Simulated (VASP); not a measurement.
# Ca3Pt2 (Pm-3m) in VASP: relaxation of cell and atoms with PBE

Aim: the relaxation of cell and atoms of Ca3Pt2 with PBE.

Program: VASP 6.6.1. These are calculated values, not measurements. Logs are shortened: lines on timing, memory, paths and dates and some standing lists are left out, and cuts for length are marked.

**1. The cell of the first run**

It takes space group Pm-3m (No. 221, cubic). Conventional cell: a = 4.602 Å, b = 4.602 Å, c = 4.602 Å, α = 90.00°, β = 90.00°, γ = 90.00°. Around Ca (site symmetry 4/mmm) lie 2 Pt at 2.30 Å. Around Pt (site symmetry m-3m) lie 6 Ca at 2.30 Å. Pt (site symmetry m-3m) is surrounded by 12 Ca at 3.25 Å.

The cell was built by a generator and needn't be a form met in nature.

**2. Relaxation of cell and atoms, PBE (random cell by space group and Wyckoff sites (Pm-3m, No. 221))**

Contents of INCAR:

```
SYSTEM = Ca3Pt2
PREC = Accurate
ENCUT = 600
EDIFF = 1E-6
ISMEAR = 0
SIGMA = 0.1
LREAL = .FALSE.
LASPH = .TRUE.
NELM = 100
ALGO = Normal
ISIF = 3
LWAVE = .FALSE.
LCHARG = .FALSE.
GGA = PE
IBRION = 2
NSW = 90
EDIFFG = -0.04
```

Contents of KPOINTS:

```
regular mesh
0
G
  4 4 4
  0 0 0
```

Contents of POSCAR:

```
Ca3Pt2
1.0
    4.6017576100      0.0000000000      0.0000000000
    0.0000000000      4.6017576100      0.0000000000
    0.0000000000      0.0000000000      4.6017576100
Ca Pt
3 2
Direct
    0.5000000000      0.0000000000      0.0000000000
    0.0000000000      0.5000000000      0.0000000000
    0.0000000000      0.0000000000      0.5000000000
    0.0000000000      0.0000000000      0.0000000000
    0.5000000000      0.5000000000      0.5000000000
```

Potentials or basis: VASP PAW PBE potentials, release 64 (Ca_sv, Pt).

Started as:

```bash
cat potpaw_PBE.64/Ca_sv/POTCAR potpaw_PBE.64/Pt/POTCAR > POTCAR
mpirun -np 1 vasp_std > vasp.out
```

OUTCAR:

```text
SYSTEM = Ca3Pt2
   PREC = Accurate
   ENCUT = 600
   EDIFF = 1E-6
   ISMEAR = 0
   LREAL = .FALSE.
   LASPH = .TRUE.
   NELM = 100
   ISIF = 3
   GGA = PE
   IBRION = 2
   NSW = 90
   EDIFFG = -0.04

 ion  position               nearest neighbor table
   1  0.500  0.000  0.000-   4 2.30   4 2.30   5 3.25   5 3.25   5 3.25   5 3.25
   2  0.000  0.500  0.000-   4 2.30   4 2.30   5 3.25   5 3.25   5 3.25   5 3.25
   3  0.000  0.000  0.500-   4 2.30   4 2.30   5 3.25   5 3.25   5 3.25   5 3.25
   4  0.000  0.000  0.000-   1 2.30   2 2.30   3 2.30   3 2.30   2 2.30   1 2.30
   5  0.500  0.500  0.500-   1 3.25   2 3.25   3 3.25   1 3.25   2 3.25   1 3.25   3 3.25   1 3.25
                             2 3.25   3 3.25   2 3.25   3 3.25

  LATTYP: Found a simple cubic cell.
 ALAT       =     4.6017576100

  Lattice vectors:

 A1 = (   4.6017576100,   0.0000000000,   0.0000000000)
 A2 = (   0.0000000000,   4.6017576100,   0.0000000000)
 A3 = (   0.0000000000,   0.0000000000,   4.6017576100)

Analysis of symmetry for initial positions (statically):
=====================================================================
 Subroutine PRICEL returns:
 Original cell was already a primitive cell.

 Routine SETGRP: Setting up the symmetry group for a
 simple cubic supercell.

 Subroutine GETGRP returns: Found 48 space group operations
 (whereof 48 operations were pure point group operations)
 out of a pool of 48 trial point group operations.

The static configuration has the point symmetry O_h .

Analysis of symmetry for dynamics (positions and initial velocities):
=====================================================================
 Subroutine PRICEL returns:
 Original cell was already a primitive cell.

 Routine SETGRP: Setting up the symmetry group for a
 simple cubic supercell.

 Subroutine GETGRP returns: Found 48 space group operations
 (whereof 48 operations were pure point group operations)
 out of a pool of 48 trial point group operations.

The dynamic configuration has the point symmetry O_h .

 Subroutine INISYM returns: Found 48 space group operations
 (whereof 48 operations are pure point group operations),
 and found     1 'primitive' translations

----------------------------------------------------------------------------------------

                                     Primitive cell

  volume of cell :      97.4476

  direct lattice vectors                    reciprocal lattice vectors
     4.601757610  0.000000000  0.000000000     0.217308273  0.000000000  0.000000000
     0.000000000  4.601757610  0.000000000     0.000000000  0.217308273  0.000000000
     0.000000000  0.000000000  4.601757610     0.000000000  0.000000000  0.217308273

  length of vectors
     4.601757610  4.601757610  4.601757610     0.217308273  0.217308273  0.217308273

  position of ions in fractional coordinates (direct lattice)
     0.500000000  0.000000000  0.000000000
     0.000000000  0.500000000  0.000000000
     0.000000000  0.000000000  0.500000000
     0.000000000  0.000000000  0.000000000
     0.500000000  0.500000000  0.500000000

  ion indices of the primitive-cell ions
   primitive index   ion index
                 1           1
                 2           2
                 3           3
                 4           4
                 5           5

----------------------------------------------------------------------------------------

 KPOINTS: regular mesh

Automatic generation of k-mesh.
 Grid dimensions read from file:
 generate k-points for:    4    4    4

 Generating k-lattice:

  Cartesian coordinates                     Fractional coordinates (reciprocal lattice)
     0.054327068  0.000000000  0.000000000     0.250000000  0.000000000  0.000000000
     0.000000000  0.054327068  0.000000000     0.000000000  0.250000000  0.000000000
     0.000000000  0.000000000  0.054327068     0.000000000  0.000000000  0.250000000

  Length of vectors
     0.054327068  0.054327068  0.054327068

  Shift w.r.t. Gamma in fractional coordinates (k-lattice)
     0.000000000  0.000000000  0.000000000

 Subroutine IBZKPT returns following result:
 ===========================================

 Found     10 irreducible k-points:

 Following reciprocal coordinates:
            Coordinates               Weight
  0.000000  0.000000  0.000000      1.000000
  0.250000  0.000000  0.000000      6.000000
  0.500000  0.000000  0.000000      3.000000
  0.250000  0.250000  0.000000     12.000000
  0.500000  0.250000  0.000000     12.000000
  0.500000  0.500000  0.000000      3.000000
  0.250000  0.250000  0.250000      8.000000
  0.500000  0.250000  0.250000     12.000000
  0.500000  0.500000  0.250000      6.000000
  0.500000  0.500000  0.500000      1.000000
   k-points           NKPTS =     10   k-points in BZ     NKDIM =     10   number of bands    NBANDS=     30
   number of dos      NEDOS =    301   number of ions     NIONS =      5
   total plane-waves  NPLWV =  64000
   dimension x,y,z NGX =    40 NGY =   40 NGZ =   40
   dimension x,y,z NGXF=    80 NGYF=   80 NGZF=   80
   ions per type =               3   2
   NGX,Y,Z   is equivalent  to a cutoff of  14.45, 14.45, 14.45 a.u.
   NGXF,Y,Z  is equivalent  to a cutoff of  28.90, 28.90, 28.90 a.u.
 SYSTEM =  Ca3Pt2
   PREC   = accura    normal or accurate (medium, high low for compatibility)
   ISTART =      0    job   : 0-new  1-cont  2-samecut
   ICHARG =      2    charge: 1-file 2-atom 10-const
   ISPIN  =      1    spin polarized calculation?
   LNONCOLLINEAR =      F non collinear calculations
   LSORBIT =      F    spin-orbit coupling
   LASPH  =      T    aspherical Exc in radial PAW
   ENCUT  =  600.0 eV  44.10 Ry    6.64 a.u.   9.19  9.19  9.19*2*pi/ulx,y,z
   NELM   =    100;   NELMIN=  2; NELMDL= -5     # of ELM steps
   EDIFF  = 0.1E-05   stopping-criterion for ELM
   LREAL  =      F    real-space projection
   EDIFFG = -.4E-01   stopping-criterion for IOM
   NSW    =     90    number of steps for IOM
   IBRION =      2    ionic relax: 0-MD 1-quasi-New 2-CG
   NFREE  =      1    steps in history (QN), initial steepest desc. (CG)
   ISIF   =      3    stress and relaxation
   ISYM   =      2    0-nonsym 1-usesym 2-fastsym
   POTIM  = 0.5000    time-step for ionic-motion
   TEBEG  =    0.0;   TEEND  =   0.0 temperature during run
   PSTRESS=    0.0 pullay stress
   NELECT =      50.0000    total number of electrons
   NUPDOWN=      -1.0000    fix difference up-down
   EMIN   =  10.00;   EMAX   =-10.00  energy-range for DOS
   EFERMI =   0.00;   METHOD = LEGACY
   ISMEAR =     0;   SIGMA  =   0.10  broadening in eV -4-tet -1-fermi 0-gaus
   EFERMI_NEDOS =   21; number of points for ismear=-14 and -15
   IALGO  =     38    algorithm
   IMIX   =      4    mixing-type and parameters
     AMIX     =   0.40;   BMIX     =  1.00
     AMIX_MAG =   1.60;   BMIX_MAG =  1.00
  volume/ion in A,a.u.               =      19.49       131.52
  Fermi-wavevector in a.u.,A,eV,Ry     =   1.310613  2.476699 23.370810  1.717706
  Thomas-Fermi vector in A             =   2.441131
   LORBIT       =      0    0 simple, 1 ext, 2 COOP (PROOUT), +10 PAW based schemes
   GGA     = PE    functional components
   LHFCALC =     F    Hartree Fock is set to
   AEXX    =    0.0000 exact exchange contribution
   IVDW    =     0    specifies the selected vdW correction
   LEPSILON=     F    determine dielectric tensor
   LRPA    =     F    only Hartree local field effects (RPA)
 conjugate gradient relaxation of ions
 non-spin polarized calculation
 Gauss-broadening in eV      SIGMA  =   0.10
  energy-cutoff  :      600.00
  volume of cell :       97.45
 maximum number of plane-waves:      3294
 NGX is ok and might be reduce to    40
   NGX = 19   NGY = 19   NGZ = 19

--------------------------------------- Ionic step        1  -------------------------------------------

 number of electron      50.0000006 magnetization

 Free energy of the ion-electron system (eV)
  ---------------------------------------------------
  ext. energy  EPLUGINS =         0.00000000
  ---------------------------------------------------
  free energy    TOTEN  =       -13.88698420 eV

  energy without entropy =      -13.87430571  energy(sigma->0) =      -13.88064496

 E-fermi :   6.7900     XC(G=0): -10.8850

 val. band max:        6.7862774488   @ k =   0.2500   0.2500   0.0000
 cond. band min:       6.8378912771   @ k =   0.5000   0.5000   0.5000
 fundamental gap:      0.0516138283
 Fermi energy:         6.7899931264

 k-point     1 :       0.0000    0.0000    0.0000
  band No.  band energies     occupation
      1     -33.7419      2.00000
      2     -33.5955      2.00000
      3     -33.5955      2.00000
      4     -15.2693      2.00000
      5     -15.2693      2.00000
      6     -15.2693      2.00000
[... 22 lines left out ...]
     29       9.0298      0.00000
     30      11.2732      0.00000
[... 395 lines left out ...]
 POSITION                                       TOTAL-FORCE (eV/Angst)
 -----------------------------------------------------------------------------------
      2.67143      0.00000      0.00000        -0.000000     -0.000000      0.000000
      0.00000      2.67143     -0.00000        -0.000000     -0.000000      0.000000
      0.00000      0.00000      2.67143         0.000000      0.000000      0.000000
      0.00000      0.00000      0.00000        -0.000000     -0.000000      0.000000
      2.67143      2.67143      2.67143         0.000000      0.000000      0.000000
 -----------------------------------------------------------------------------------
    total drift:                               -0.000000      0.000000     -0.000000

  FREE ENERGIE OF THE ION-ELECTRON SYSTEM (eV)
  ---------------------------------------------------
  free  energy   TOTEN  =       -19.4880743579 eV

  energy  without entropy=      -19.4716514549  energy(sigma->0) =      -19.47986291

--------------------------------------- Ionic step        4  -------------------------------------------

 number of electron      49.9999994 magnetization

 Free energy of the ion-electron system (eV)
  ---------------------------------------------------
  ext. energy  EPLUGINS =         0.00000000
  ---------------------------------------------------
  free energy    TOTEN  =       -19.49107501 eV

  energy without entropy =      -19.47472993  energy(sigma->0) =      -19.48290247

 E-fermi :   3.0204     XC(G=0):  -8.7946

 val. band max:        2.9830031410   @ k =   0.2500   0.2500   0.0000
 cond. band min:       3.0349765320   @ k =   0.5000   0.0000   0.0000
 fundamental gap:      0.0519733910
 Fermi energy:         3.0204262116

 k-point     1 :       0.0000    0.0000    0.0000
  band No.  band energies     occupation
      1     -38.1221      2.00000
      2     -38.1010      2.00000
      3     -38.1010      2.00000
      4     -19.2160      2.00000
      5     -19.2160      2.00000
      6     -19.2160      2.00000
[... 22 lines left out ...]
     29       5.0170      0.00000
     30       6.3374      0.00000
[... 308 lines left out ...]
 VOLUME and BASIS-vectors are now :
 -----------------------------------------------------------------------------
  energy-cutoff  :      600.00
  volume of cell :      155.29
      direct lattice vectors                 reciprocal lattice vectors
     5.375084548  0.000000000  0.000000000     0.186043585 -0.000000000 -0.000000000
     0.000000000  5.375084548 -0.000000000    -0.000000000  0.186043585 -0.000000000
     0.000000000  0.000000000  5.375084548    -0.000000000  0.000000000  0.186043585

 POSITION                                       TOTAL-FORCE (eV/Angst)
 -----------------------------------------------------------------------------------
      2.68754      0.00000      0.00000        -0.000000     -0.000000      0.000000
      0.00000      2.68754     -0.00000        -0.000000     -0.000000      0.000000
      0.00000      0.00000      2.68754         0.000000      0.000000      0.000000
      0.00000      0.00000      0.00000        -0.000000     -0.000000      0.000000
      2.68754      2.68754      2.68754         0.000000      0.000000      0.000000
 -----------------------------------------------------------------------------------
    total drift:                               -0.000000      0.000000     -0.000000

  FREE ENERGIE OF THE ION-ELECTRON SYSTEM (eV)
  ---------------------------------------------------
  free  energy   TOTEN  =       -19.4910750092 eV

  energy  without entropy=      -19.4747299281  energy(sigma->0) =      -19.48290247

 reached required accuracy - stopping structural energy minimisation
```

It took 2.4 min on 1 thread of AMD EPYC 7R13 (Zen 3), shared host; peak memory 0.23 GiB.

What came out:

```
Free energy                            : -19.4911 eV
Relaxed volume                         : 31.06 Å³/atom
Relaxed cell                           : a = 5.375 Å, b = 5.375 Å, c = 5.375 Å, α = 90.00°, β = 90.00°, γ = 90.00°
Space group after relaxing (to 0.05 Å) : Pm-3m (No. 221)
Energy gained by relaxing              : 1120.8 meV/atom
Ionic steps                            : 4
Pressure after relaxing                : -0.2 GPa
Band gap on the k mesh                 : none (metal or under the smearing width)
```

The path:
```
step  energy change (eV)  largest force (eV/Å)  pressure (GPa)  volume (Å³)
   1              0.0000                0.0000           47.61        97.45
   2             -4.4237                0.0000           -6.10       204.07
   3             -5.6011                0.0000            0.51       152.52
   4             -5.6041                0.0000           -0.17       155.29
```

Final structure:
```
CELL_PARAMETERS angstrom
5.37508 0.00000 0.00000
0.00000 5.37508 0.00000
0.00000 0.00000 5.37508
ATOMIC_POSITIONS crystal
Ca 0.50000 0.00000 0.00000
Ca 0.00000 0.50000 0.00000
Ca 0.00000 0.00000 0.50000
Pt 0.00000 0.00000 0.00000
Pt 0.50000 0.50000 0.50000
```

Caveat: the volume moved by over 15 % at a fixed basis, so the end points are rough.
